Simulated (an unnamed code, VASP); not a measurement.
# C (Fd-3m): VASP beside the unnamed code, part 2 of 2

Aim: how closely do two programs agree when they are given the same cell, functional and k mesh? The cell is taken from a series of runs on this material, whose earlier steps may have relaxed, scaled, displaced or heated it; both programs get it as it stands.

VASP 6.6.1 and the unnamed code.

So far. Step 2 (VASP: single point, HSE06): The run ends at a pressure of 1.13 GPa.

### 3. The unnamed code: single point, HSE06

Level of this step: the unnamed code beside VASP: Kohn-Sham DFT, plane waves, HSE06 (unnamed code).

The unnamed code runs on its default PAW (the set named soft_2) files.

The same cell, functional and mesh now go to the unnamed code.

input.yaml reads:

```yaml
crystal:
  lattice:
    - [3.54539144, 0.0, 0.0]
    - [0.0, 3.54539144, 0.0]
    - [0.0, 0.0, 3.54539144]
  atoms:
    - { symbol: C, position: [0.0, 0.0, 0.0] }
    - { symbol: C, position: [0.0, 0.5, 0.5] }
    - { symbol: C, position: [0.5, 0.0, 0.5] }
    - { symbol: C, position: [0.5, 0.5, 0.0] }
    - { symbol: C, position: [0.25, 0.25, 0.25] }
    - { symbol: C, position: [0.25, 0.75, 0.75] }
    - { symbol: C, position: [0.75, 0.25, 0.75] }
    - { symbol: C, position: [0.75, 0.75, 0.25] }
basis:
  ecutwfc: 420.0
  ecutrho_ratio: 4
  xc_grid: 2
  fft_grid_basis: typed
  precision: f64
kpoints:
  mp_grid: { grid: [3, 3, 3] }
  band_path: { path: [VBM, CBM], npoints: 1 }
hamiltonian:
  xc: hse06
  pseudopotentials: { kind: paw }
scf:
  max_iter: 100
  occupations: { method: fixed }
checkpoint:
  write: "../host.hyb.run"
  compress: false
  write_wavefunctions: true
  write_every: 100000
```

Launch:

```console
$ dft run input.yaml --threads 10 --pin off --max-ram 65945MiB --backend cuda --events-out ev --progress --plain --runs-dir out
```

Numbers of over 12 decimals in the logs are rounded to 6 here.

Log:

```text
exact exchange: scf.exx.singularity resolves to wigner_seitz, which cuts the screened interaction at the faces of the exchange supercell's Wigner-Seitz cell, so that each pair interacts once, at the shortest of its separations (the periodic images that this leaves out come, for a point-like exchange hole, to about 0.004 eV on a filled level). The cut falls within the interaction's reach, and what an exchange supercel [...]
Engine: dft, x86_64-unknown-linux-gnu
Pseudopotentials: kind: paw
Pseudopotential: C, paw, valence charge 4, recommended cutoff 420 eV (normal), C.paw
Functional definition: HSE06
  parameter a = 0.25
  parameter omega = 0.11/bohr
  exchange = pbe_x - a*pbe_x_sr(omega) + a*exact_x_sr(omega)
  correlation = pbe_c
davidson cushion auto → on  (no smearing: the cushion is to keep the highest requested band from converging to the state above it; pin scf.eigensolver.cushion to override)
device memory: the entry about to start is reckoned to put 1.1 GiB on a device that reports 78.6 GiB free
GPU FFT provider: cuFFT
GPU libraries: cuBLAS 13.8.2, cuFFT 12.4.0, cuSOLVER 12.3.4
Crystal: 8 atoms, lattice volume = 44.565 Å³
Basis set: ecut = 420 eV, 895 PW (Γ), exchange–correlation on 48×48×48 points (8 copies of the dense FFT grid, shifted against one another)
Bands: 24, of which v1, the nominal top of the filled ones, is band 16 counted from 1 (15 counted from 0)
Symmetry: 192 space group operations
Space group: Fd-3m (ITA 227), of the structure as read, at distance tolerance 3.5e-5 Å
k-points: 4 of 27
Non-local potential: C, projectors of the file, l = 0: 2, l = 1: 2, l = 2: 1
PAW form: soft (Blöchl's): semilocal exchange-correlation on the pseudo side does not see the compensation charge
PAW frozen core: C, regenerated for the run's functional, and the local potential with it (the file was generated under x = pbe(κ = 0.804, μ = 0.219515), c = pbe(β = 0.066725))
PAW one-centre angular grid: C, 110 points (default); XC on 64 Gauss nodes
Initial density: superposition of atomic densities (neutral atoms: chi_scale 0, normalization atom), corrected by the library's trained network
Initial wavefunctions: pseudopotential atomic-orbital guess
GPU buffer pool allocated for 13824 grid points (all kernels)
GPU transforms: local potential and band sums: pruned to the plane-wave sphere, on 24×24×24
Functional: x = pbe(κ = 0.804, μ = 0.219515), c = pbe(β = 0.066725), warm-up for x = pbe(κ = 0.804, μ = 0.219515) + 0.25 (exact − pbe) at short range (hse, ω = 0.207870 Å⁻¹), c = pbe(β = 0.066725); HSE06 as pw.x's `hse` composes it (authors' and Libxc's form: `xc: wpbeh`)
SCF iter   1: F=—  HF=-2006.366367 eV  |F-HF|=—  |Δ(HF+E_count)|=         —  Δρ=1.66e-3  dr2=2.65e-4  ethr=1.77e-3  ⟨swp⟩=2.8  Hψ=678  notcnv=0
preconditioner: auto → none  [insulator: Δε(μ)=4.205 eV  Ē_g=17.252 eV  n_scr=18 (ndim 8)  ℏωp=31.5 eV  f_vac=0.000]
SCF iter   2: F=-2006.367226 eV  HF=-2006.366996 eV  |F-HF|=2.30e-4  |Δ(HF+E_count)|=   6.30e-4  Δρ=8.18e-4  dr2=5.04e-5  ethr=8.29e-7  ⟨swp⟩=4.8  Hψ=268  notcnv=0
SCF 1 stopped early in 2 iterations: F = -2006.367226 eV  dr2 = 5.04e-5
  greatest PAW one-centre occupation: 0.646 electrons in one spin orbital (limit 2), on the C atom at site 7 (counted from 0), in its partial waves of l = 0
device memory: the entry about to start is reckoned to put 1.7 GiB on a device that reports 78.6 GiB free
GPU FFT provider: cuFFT
GPU libraries: cuBLAS 13.8.2, cuFFT 12.4.0, cuSOLVER 12.3.4
Initial density: handed on by an earlier stage of this run
Initial wavefunctions: those handed on with the density
GPU buffer pool allocated for 13824 grid points (all kernels)
GPU transforms: local potential and band sums: pruned to the plane-wave sphere, on 24×24×24
Functional: x = pbe(κ = 0.804, μ = 0.219515) + 0.25 (exact − pbe) at short range (hse, ω = 0.207870 Å⁻¹), c = pbe(β = 0.066725); HSE06 as pw.x's `hse` composes it (authors' and Libxc's form: `xc: wpbeh`)
Exchange kernel: α = 0.2500, screened, ω = 0.2079 Å⁻¹, Wigner–Seitz truncation, v(0) = 934.1493 eV·Å³, q-mesh 3×3×3, nearest image of the exchange supercell L = 10.64 Å, pair-density grid 20×20×20, without the augmentation charges, whose exchange is taken in its separable form by FFT convolution over the k-point mesh (sized by the pseudopotential files, 24×24×24 at the most), smooth part of the exact exchange by density-matrix convolution in up to 309.6 MiB of GPU memory as planned if the GPU has room (build and FFT work areas not counted)
Frozen-core exchange: fock
SCF iter   1: F=—  HF=-2007.013656 eV  |F-HF|=—  |Δ(HF+E_count)|=         —  Δρ=9.97e-3  dr2=1.83e-2  ethr=1.58e-6  ⟨swp⟩=6.8  Hψ=501  notcnv=0
preconditioner: auto → none  [insulator: Δε(μ)=5.327 eV  Ē_g=19.577 eV  n_scr=18 (ndim 8)  ℏωp=31.5 eV  f_vac=0.000]
SCF iter   2: F=—  HF=-2007.006517 eV  |F-HF|=—  |Δ(HF+E_count)|=   7.14e-3  Δρ=4.23e-3  dr2=2.94e-3  ethr=1.58e-6  ⟨swp⟩=4.0  Hψ=332  notcnv=0
SCF iter   3: F=—  HF=-2007.012832 eV  |F-HF|=—  |Δ(HF+E_count)|=   6.31e-3  Δρ=8.94e-4  dr2=1.04e-4  ethr=1.58e-6  ⟨swp⟩=3.8  Hψ=323  notcnv=0
iter 4 solved again at ethr=1.09e-8 eV; its pass at ethr=3.02e-7 eV (dr2=3.48e-6 eV) is discarded
SCF iter   4: F=—  HF=-2007.012795 eV  |F-HF|=—  |Δ(HF+E_count)|=   3.72e-5  Δρ=1.60e-4  dr2=9.84e-6  ethr=1.09e-8  ⟨swp⟩=2.8  Hψ=435  notcnv=0
SCF iter   5: F=-2007.012871 eV  HF=-2007.012872 eV  |F-HF|=1.12e-6  |Δ(HF+E_count)|=   7.76e-5  Δρ=8.51e-5  dr2=2.00e-6  ethr=1.07e-8  ⟨swp⟩=3.8  Hψ=320  notcnv=0
SCF 2 stopped early in 5 iterations: F = -2007.012871 eV  dr2 = 2.00e-6
  greatest PAW one-centre occupation: 0.650 electrons in one spin orbital (limit 2), on the C atom at site 7 (counted from 0), in its partial waves of l = 0
hybrid outer 1: dexx = +8.403e-3 eV, tail = 4.01e-5 eV
GPU FFT provider: cuFFT
GPU libraries: cuBLAS 13.8.2, cuFFT 12.4.0, cuSOLVER 12.3.4
GPU buffer pool allocated for 13824 grid points (all kernels)
GPU transforms: local potential and band sums: pruned to the plane-wave sphere, on 24×24×24
Exchange kernel: α = 0.2500, screened, ω = 0.2079 Å⁻¹, Wigner–Seitz truncation, v(0) = 934.1493 eV·Å³, q-mesh 3×3×3, nearest image of the exchange supercell L = 10.64 Å, pair-density grid 20×20×20, without the augmentation charges, whose exchange is taken in its separable form by FFT convolution over the k-point mesh (sized by the pseudopotential files, 24×24×24 at the most), smooth part of the exact exchange by density-matrix convolution in up to 309.6 MiB of GPU memory as planned if the GPU has room (build and FFT work areas not counted)
Frozen-core exchange: fock
SCF iter   1: F=—  HF=-2007.013000 eV  |F-HF|=—  |Δ(HF+E_count)|=         —  Δρ=7.77e-5  dr2=1.35e-6  ethr=6.27e-7  ⟨swp⟩=2.8  Hψ=231  notcnv=0
preconditioner: auto → none  [insulator: Δε(μ)=5.384 eV  Ē_g=19.592 eV  n_scr=18 (ndim 8)  ℏωp=31.5 eV  f_vac=0.000]
iter 2 solved again at ethr=5.75e-11 eV; its pass at ethr=3.35e-9 eV (dr2=1.84e-8 eV) is discarded
SCF iter   2: F=-2007.013000 eV  HF=-2007.013000 eV  |F-HF|=1.76e-8  |Δ(HF+E_count)|=   2.34e-7  Δρ=1.64e-5  dr2=5.71e-8  ethr=5.75e-11  ⟨swp⟩=2.5  Hψ=514  notcnv=0
SCF 3 converged in 2 iterations: F = -2007.013000 eV  dr2 = 5.71e-8
  greatest PAW one-centre occupation: 0.649 electrons in one spin orbital (limit 2), on the C atom at site 7 (counted from 0), in its partial waves of l = 0
hybrid outer 2: dexx = +5.864e-7 eV, tail = 1.37e-7 eV, Δε = 2.32e-3 eV (about 1.41e-4 eV left of the loop's levels)
device memory: the entry about to start is reckoned to put 0.4 GiB on a device that reports 78.5 GiB free
NSCF: frozen V_eff on 20 k-points, pencils in batches of 32, up to order 108
device memory: the entry about to start is reckoned to put 0.4 GiB on a device that reports 78.5 GiB free
NSCF: frozen V_eff on 20 k-points, pencils in batches of 32, up to order 108
device memory: the entry about to start is reckoned to put 0.4 GiB on a device that reports 78.5 GiB free
NSCF: frozen V_eff on 20 k-points, pencils in batches of 32, up to order 108
device memory: the entry about to start is reckoned to put 0.3 GiB on a device that reports 78.5 GiB free
NSCF: frozen V_eff on 8 k-points
device memory: the entry about to start is reckoned to put 0.3 GiB on a device that reports 78.5 GiB free
NSCF: frozen V_eff on 3 k-points
device memory: the entry about to start is reckoned to put 0.4 GiB on a device that reports 78.5 GiB free
NSCF: frozen V_eff on 11 k-points, pencils in batches of 32, up to order 108
device memory: the entry about to start is reckoned to put 0.4 GiB on a device that reports 78.5 GiB free
NSCF: frozen V_eff on 11 k-points, pencils in batches of 32, up to order 108
device memory: the entry about to start is reckoned to put 0.3 GiB on a device that reports 78.5 GiB free
NSCF: frozen V_eff on 5 k-points
device memory: the entry about to start is reckoned to put 0.4 GiB on a device that reports 78.5 GiB free
NSCF: frozen V_eff on 11 k-points, pencils in batches of 32, up to order 108
device memory: the entry about to start is reckoned to put 0.3 GiB on a device that reports 78.5 GiB free
NSCF: frozen V_eff on 2 k-points
device memory: the entry about to start is reckoned to put 0.3 GiB on a device that reports 78.5 GiB free
NSCF: frozen V_eff on 8 k-points
device memory: the entry about to start is reckoned to put 0.3 GiB on a device that reports 78.5 GiB free
NSCF: frozen V_eff on 8 k-points
device memory: the entry about to start is reckoned to put 0.3 GiB on a device that reports 78.5 GiB free
NSCF: frozen V_eff on 3 k-points
device memory: the entry about to start is reckoned to put 0.3 GiB on a device that reports 78.5 GiB free
NSCF: frozen V_eff on 2 k-points
hybrid SCF converged: 2 outer / 7 inner (+2 warm-up), last move |dexx| = 5.86e-7 eV, tail = 1.37e-7 eV
Stability not checked: this state was not tested for a lower state beside it, because the functional holds exact exchange (a hybrid, or Hartree-Fock), whose exchange loop this test does not read (fock_operator; see scf.lower_state_search)
Free energy (F): -2007.013001 eV
Frozen-core exchange: fock
Harris-Foulkes:  -2007.013001 eV  (|F-HF|=1.76e-8)
Internal energy: -2007.013001 eV  (E = F + TS)
E sigma→0 (E₀):  -2007.013001 eV
Fermi energy:    13.013945 eV
--- Per-component energies (eV) ---
  E_band       = 98.074087
  E_kinetic    = 741.451351
  E_local      = -477.812899  (includes V_loc(G=0)·N_el)
  E_nonlocal   = 209.848202
  E_hartree    = 104.996383
  E_xc         = -316.675650
  E_vxc        = -389.172345  (∫ρ·V_xc dr)
  E_exx        = -73.610821  (= α·E_x^exact, valence–valence)
  E_paw        = -794.845435  (= ΣΔE_a)
  E_vpaw       = -49.009805  (= ΣTr[D̂ρ^β])
  E_aug_tail   = 0.000060  (compensation charges beyond the density's cutoff)
  E_ewald      = -1400.226446
  E_core_change = -0.137746  (= ΣΔE_core)
  E_smearing   = -0.000000  (= −TS)
  E_closure    = -0.000000  (closes the sum)
  Σ components = -2007.013001   (vs F -2007.013001, Δ=2.27e-13)
--- Band table (eV) ---
  k-point 0: bands = [... 12 lower, 6.0298, 13.0139, 13.0139, 13.0139, 18.9835, 18.9835, 18.9835, 18.9835, ... 1 higher]
  k-point 1: bands = [... 12 lower, 7.1341, 10.2031, 10.2031, 10.5277, 18.3979, 19.3028, 22.1238, 22.7392, ... 1 higher]
  k-point 2: bands = [... 12 lower, 7.7034, 7.7394, 7.8165, 11.4897, 20.7094, 22.2911, 22.2911, 22.3360, ... 1 higher]
  k-point 3: bands = [... 12 lower, 8.6194, 8.6194, 10.4487, 10.4487, 21.5754, 21.5754, 21.5754, 22.9726, ... 1 higher]
  guard bands above this table: 3 of the run's 24 bands. The solve was not asked for them (output.publish_guard_bands: true or output.eigenvalues: true publishes all)
```

Elapsed: 11 s, on 1 × NVIDIA H100 80GB HBM3 with 10 threads of AMD EPYC 7R13 (Zen 3), shared host; peak memory 1.1 GiB.

The column dr2 measures how far the density is from self-consistency, as an energy; F and HF (Harris–Foulkes) agree once it is small.

### 4. Side by side

Known differences besides the potentials themselves: exact exchange at q = 0 is treated differently, which shows on coarse meshes; VASP keeps PBE cores, the unnamed code makes them for the functional; fixed occupations in the unnamed code, narrow Gaussian smearing in VASP; the cutoff is 420 eV in the unnamed code and 520 eV in VASP; VASP takes a coarser grid for exact exchange (PRECFOCK = Fast). Total energies have different zeros and are not compared.

The two programs side by side:

| quantity | unnamed code | VASP | difference |
| --- | --- | --- | --- |
| gap on the k mesh (eV) | 5.384 | 5.381 | +0.003 |

A gap on the mesh is an upper bound, since the band edges may lie between its points.

### 5. What came out

| Item | Value |
| --- | --- |
| difference in gap on the k mesh (single point, HSE06) | 0.0030 eV |

What this shows: The difference in gap on the k mesh is 0.0030 eV (single point, HSE06), within the 0.08 eV picked in this series as the mark of a large difference. How closely two codes agree says nothing of how well the functional describes the real material.

[Lines on the potential files, build, host, timing and source positions are cut from VASP's logs without a mark.]

[Logs are printed without paths, hosts, clocks, repeated set-up lines and the standing remarks that a program may print on its own settings, such as how far it seeks lower states.]

[Hosts, paths, dates, database ids (printed as entryN), source tags and the programs' standing remarks are cut or masked in the printed files.]

[VASP runs that did not converge can be left out without a line of their own.]
